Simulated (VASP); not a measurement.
Computed with HSE06 screened hybrid, VASP's PBE PAW potentials (set 64) (plane waves; VASP 6.6.1).

A VASP calculation is set up with these files.

**KPOINTS**
```
Automatic
0
gamma
1 1 1
0 0 0
```

### INCAR
```
NELMIN  =  4
SYSTEM  =  Ga35N36
GGA  =  PE
NELECT  =  288.0
ALGO  =  Normal   ! blocked Davidson
PREC  =  Normal
ENCUT  =  400   ! plane-wave cut-off (eV)
HFSCREEN  =  0.2   ! 1/Angstrom
LCHARG  =  .False.
ISYM  =  0
ISIF  =  0
SIGMA  =  0.05
AEXX  =  0.25
LHFCALC  =  .True.
NELM  =  50
LASPH  =  .True.   ! aspherical one-centre terms
LMAXMIX  =  4   ! l cut-off of mixed one-centre charges
ISMEAR  =  0   ! Gaussian
EDIFF  =  1E-5
LREAL  =  Auto   ! projection in real space or not
LWAVE  =  .False.
PRECFOCK  =  Fast
```

### POSCAR
```
Ga35N36
1.0
  4.8683178927  -8.4321738171   0.0000000000
  4.8683178927   8.4321738171   0.0000000000
  0.0000000000   0.0000000000  10.5562839806
Ga N
35 36
direct
  0.2220860231   0.1113688234   0.2508485068
  0.1103302706   0.2219750854   0.0008483876
  0.2225509392   0.1120773639   0.7484166058
  0.1150727001   0.2289166865   0.4980210040
  0.2243380028   0.4454474375   0.2542223174
  0.1102126899   0.5546515889   0.0008500801
  0.2251639598   0.4457893709   0.7481285839
  0.1150570675   0.5527032615   0.4980499575
  0.2221412221   0.7772837090   0.2508437362
  0.1109104293   0.8886353320   0.9996260224
  0.2226742600   0.7769394229   0.7485137202
  0.1107767018   0.8886217188   0.4994530847
  0.5538317480   0.1101932739   0.2540297127
  0.4447831876   0.2220687586   0.0007075423
  0.5547442179   0.1106176667   0.7482792629
  0.4467167591   0.2287306092   0.4980240103
  0.5542112167   0.4454017785   0.2540726190
  0.4441475472   0.5553258275   0.9932308550
  0.5536818489   0.4457744245   0.7481439731
  0.5542165082   0.7754240870   0.2540907486
  0.4446850754   0.8891382114   0.0007204400
  0.5536115696   0.7742112016   0.7482385281
  0.4467716292   0.8843979621   0.4980740010
  0.8891861716   0.1103210016   0.2540559262
  0.7774995297   0.2219455927   0.0012808357
  0.8888927742   0.1106045259   0.7483417160
  0.7774451338   0.2220458872   0.4976279483
  0.8891625870   0.4456335588   0.2540012611
  0.7775819471   0.5548214883   0.0007953696
  0.8888787457   0.4447703130   0.7481983517
  0.7706992364   0.5527051571   0.4979903724
  0.8882948938   0.7775012155   0.2509450714
  0.7776824041   0.8892398783   0.0008438188
  0.8873230353   0.7769144134   0.7484685071
  0.7706097246   0.8846014777   0.4980053486
  0.2214852876   0.1100945642   0.4387881988
  0.1100648235   0.2201619629   0.1875355935
  0.2218374539   0.1106092678   0.9373238718
  0.1103898464   0.2214612025   0.6883244048
  0.2062792707   0.4364100794   0.4327309344
  0.1101654772   0.5565366733   0.1875236179
  0.2173271623   0.4418353414   0.9398910511
  0.1104694212   0.5554500466   0.6883580821
  0.2215556631   0.7779063011   0.4387919802
  0.1108677746   0.8886991151   0.1878449271
  0.2217738980   0.7775560871   0.9373917357
  0.1108396811   0.8886192782   0.6886061370
  0.5530092829   0.1096928443   0.4411605145
  0.4429072955   0.2201500442   0.1873967824
  0.5559339515   0.1112057363   0.9375721876
  0.4440597671   0.2214798737   0.6883266421
  0.5632531647   0.4362077576   0.4325651368
  0.4442037039   0.5553917813   0.1830349837
  0.5576582940   0.4420430893   0.9398826993
  0.4440740673   0.5551705692   0.7155273913
  0.5632391729   0.7934558348   0.4325918596
  0.4429353655   0.8893576492   0.1874304981
  0.5577290244   0.7822028683   0.9399152439
  0.4441237287   0.8890381946   0.6883592418
  0.8897657056   0.1099008259   0.4411671533
  0.7774409534   0.2220706541   0.1898905586
  0.8883837747   0.1112710033   0.9376371284
  0.7775235911   0.2219975359   0.6878115415
  0.8898271728   0.4465559080   0.4410907535
  0.7794634755   0.5568038208   0.1874506124
  0.8882863700   0.4434889567   0.9375873941
  0.7780027574   0.5554391914   0.6882819047
  0.8892998346   0.7779635593   0.4388530355
  0.7794805811   0.8894214286   0.1875224452
  0.8889823654   0.7776798653   0.9373212958
  0.7779350832   0.8890009772   0.6883092350
```

POTCAR, in this order: Ga N (PBE.64 set). Program: vasp_gam. Read from the step before: WAVECAR.

Question: What will the output report for the number of irreducible k-points (NKPTS), largest plane-wave count, FFT grid (NGX, NGY, NGZ)?

Answer: 
The number of irreducible k-points (NKPTS) comes out as 1 and the largest plane-wave count comes out as 7908. The FFT grid (NGX, NGY, NGZ) is 48 × 48 × 54.

The cell is a supercell with a defect, built from GaN (wurtzite): vac_Ga, charge -3. The cell's shape comes from a PBE relaxation. The run is not spin-polarised, so no state with unpaired spins was tried.
